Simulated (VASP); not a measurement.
Input:

```
MnSb
1.0
    2.10630    -3.64822     0.00000
    2.10630     3.64822     0.00000
    0.00000     0.00000     5.90580
Mn Sb
2 2
Direct
  0.00000   0.00000   0.50000
  0.00000   0.00000   0.00000
  0.33333   0.66667   0.25000
  0.66667   0.33333   0.75000
```
Starting moments (μB, in the order of the record's atoms Mn Mn Sb Sb): 3.6 3.6 0.0 0.0.

Level of theory: PBE GGA, VASP's PBE PAW potentials (set 64) (plane waves; VASP). Run with 400 eV cut-off, 8×8×5 Γ-centred mesh, first-order Methfessel-Paxton smearing of 0.10 eV, potentials Mn_pv Sb.

The moments were started parallel, and other spin orders were not tried in this run.

**Question.** Give the stress tensor in GPa (positive for a compressed cell).

**Answer.** 
```
-4.97   0.00   0.00
 0.00  -4.97   0.00
 0.00   0.00  -6.17
```
The pressure is its mean diagonal, -5.37 GPa.

The compound is MnSb in the NiAs type structure. The cell was not relaxed at this level.
